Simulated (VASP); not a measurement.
Output of a VASP run:

File OSZICAR:
```
       N       E                     dE             d eps       ncg     rms          rms(c)
DAV:   1     0.161961085215E+03    0.16196E+03   -0.10980E+04   320   0.128E+03
DAV:   2     0.827186935692E+01   -0.15369E+03   -0.15159E+03   376   0.338E+02
DAV:   3    -0.483984576919E+01   -0.13112E+02   -0.13013E+02   592   0.761E+01
DAV:   4    -0.513144241929E+01   -0.29160E+00   -0.29153E+00   456   0.106E+01
DAV:   5    -0.514381462001E+01   -0.12372E-01   -0.12372E-01   536   0.140E+00    0.518E+00
DAV:   6    -0.375713919549E+01    0.13867E+01   -0.43805E+00   384   0.868E+00    0.462E+00
DAV:   7    -0.367795652984E+01    0.79183E-01   -0.10406E+00   400   0.374E+00    0.363E+00
DAV:   8    -0.369185416236E+01   -0.13898E-01   -0.24437E-01   336   0.213E+00    0.650E-01
DAV:   9    -0.368247179444E+01    0.93824E-02   -0.75543E-02   384   0.883E-01    0.559E-01
DAV:  10    -0.368653280606E+01   -0.40610E-02   -0.62785E-03   344   0.375E-01    0.807E-02
DAV:  11    -0.368646309700E+01    0.69709E-04   -0.25027E-03   424   0.163E-01    0.491E-02
DAV:  12    -0.368665724757E+01   -0.19415E-03   -0.74936E-04   360   0.922E-02    0.540E-02
DAV:  13    -0.368665219785E+01    0.50497E-05   -0.16639E-04   448   0.414E-02    0.599E-03
DAV:  14    -0.368665279390E+01   -0.59605E-06   -0.39307E-06   432   0.101E-02    0.495E-03
DAV:  15    -0.368665293004E+01   -0.13614E-06   -0.62539E-07   296   0.424E-03    0.430E-03
DAV:  16    -0.368665297237E+01   -0.42326E-07   -0.93434E-08   360   0.138E-03
   1 F= -.36866530E+01 E0= -.36866530E+01  d E =-.484914E-12
```

**OUTCAR**
```
------------------------ aborting loop because EDIFF is reached ----------------------------------------
  FORCE on cell =-STRESS in cart. coord.  units (eV):
  Direction    XX          YY          ZZ          XY          YZ          ZX
  --------------------------------------------------------------------------------------
  Total       -0.7210608     -0.7210608     -0.7210608      0.0000000      0.0000000      0.0000000
  in kB      -10.8890776    -10.8890776    -10.8890776      0.0000000      0.0000000      0.0000000
  external PRESSURE =     -10.8890776 kB  Pullay stress =       0.0000000 kB
  volume of cell :      106.09
      direct lattice vectors                 reciprocal lattice vectors
     0.000000000  3.757397397  3.757397397    -0.133070833  0.133070833  0.133070833
     3.757397397  0.000000000  3.757397397     0.133070833 -0.133070833  0.133070833
     3.757397397  3.757397397  0.000000000     0.133070833  0.133070833 -0.133070833
  FREE ENERGIE OF THE ION-ELECTRON SYSTEM (eV)
  ---------------------------------------------------
  free  energy   TOTEN  =        -3.6866529724 eV

  energy  without entropy=       -3.6866529724  energy(sigma->0) =       -3.68665297
```
(Selected blocks of OUTCAR.)

**POSCAR**
```
K2S
1
    0.0000000000     3.7573973973     3.7573973973
    3.7573973973     0.0000000000     3.7573973973
    3.7573973973     3.7573973973     0.0000000000
K S
2 1
Direct
  0.2500000000   0.2500000000   0.2500000000
  0.7500000000   0.7500000000   0.7500000000
  0.0000000000   0.0000000000   0.0000000000
```

### Question
Reconstruct the remaining input files.

### Answer
This is not unique; one that fits is the input of the run itself, optB86b-vdW, plane waves, VASP's PBE PAW potentials (set 64).

### INCAR
```
SYSTEM=K2S
PREC=Accurate; ENCUT=520; LREAL=.FALSE.
LASPH=.TRUE.
EDIFF=1E-7; NELM=100; ALGO=Normal
ISMEAR=0; SIGMA=0.05
GGA=MK; LUSE_VDW=.TRUE.; AGGAC=0.0
PARAM1=0.1234; PARAM2=1.0
ISIF=2
LWAVE=.FALSE.; LCHARG=.FALSE.
```

**KPOINTS**
```
Regular mesh
0
gamma
5 5 5
```

POTCAR, in this order: K_sv S (PBE.64 set). Program: vasp_std.

The compound is K2S in the antifluorite structure. This cell is one point of a volume scan, at 1.06 of the reference volume.
